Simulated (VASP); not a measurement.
Here is the system:

```
CELL_PARAMETERS angstrom
      0.00000     2.96052     2.96052
      2.96052     0.00000     2.96052
      2.96052     2.96052     0.00000
ATOMIC_POSITIONS crystal
  Cd 0.00000 0.00000 0.00000
  S  0.25000 0.25000 0.25000
```

Method: PBE GGA, VASP's PBE PAW potentials (set 64) (plane waves; VASP 6.6.1). Numerical set-up: 480 eV cut-off, 10×10×10 Γ-centred mesh, Gaussian smearing of 0.050 eV, potentials Cd S.

Each row applies one change to this cell, which was relaxed at other settings and keeps the small stress of the first row; at a fixed cut-off the stress holds a Pulay part, so it need not integrate to ΔE exactly. Stress is in GPa, positive when the cell is compressed; gaps are those on the k-mesh, and 0.00 means metallic.

| change | ΔE (meV/atom) | σxx | σyy | σzz | largest shear component, with its sign (GPa) | gap (eV) |
|---|---|---|---|---|---|---|
| none | 0.0 | 0.42 | 0.42 | 0.42 | 0.00 | 1.05 |
| shear strain γ_xy = +0.5 % with the ions relaxed | 0.1 | 0.41 | 0.41 | 0.41 | -0.13 | 1.04 |
| shear strain γ_xy = -0.5 % with the ions relaxed | 0.1 | 0.41 | 0.41 | 0.41 | 0.13 | 1.04 |
| shear strain γ_xy = +1.0 % with the ions relaxed | 0.2 | 0.41 | 0.41 | 0.41 | -0.25 | 1.03 |
| shear strain γ_xy = -1.0 % with the ions relaxed | 0.2 | 0.41 | 0.41 | 0.41 | 0.25 | 1.03 |
| shear strain γ_xy = +1.5 % with the ions relaxed | 0.5 | 0.41 | 0.41 | 0.41 | -0.38 | 1.02 |
| shear strain γ_xy = -1.5 % with the ions relaxed | 0.5 | 0.41 | 0.41 | 0.41 | 0.38 | 1.02 |
| shear strain γ_xy = +2.0 % with the ions relaxed | 0.8 | 0.41 | 0.41 | 0.41 | -0.51 | 1.01 |
| shear strain γ_xy = -2.0 % with the ions relaxed | 0.8 | 0.41 | 0.41 | 0.41 | 0.51 | 1.01 |
| shear strain γ_xy = +2.5 % with the ions relaxed | 1.3 | 0.41 | 0.41 | 0.41 | -0.63 | 1.00 |
| shear strain γ_xy = -2.5 % with the ions relaxed | 1.3 | 0.41 | 0.41 | 0.41 | 0.63 | 1.00 |
| shear strain γ_xy = +3.0 % with the ions relaxed | 1.9 | 0.41 | 0.41 | 0.40 | -0.76 | 0.99 |
| shear strain γ_xy = -3.0 % with the ions relaxed | 1.9 | 0.41 | 0.41 | 0.40 | 0.76 | 0.99 |

Failed runs are left out, and for metals the shear rows, which the mesh's noise covers.

The compound is CdS in the zinc blende structure, a metastable form; wurtzite is the usual one.
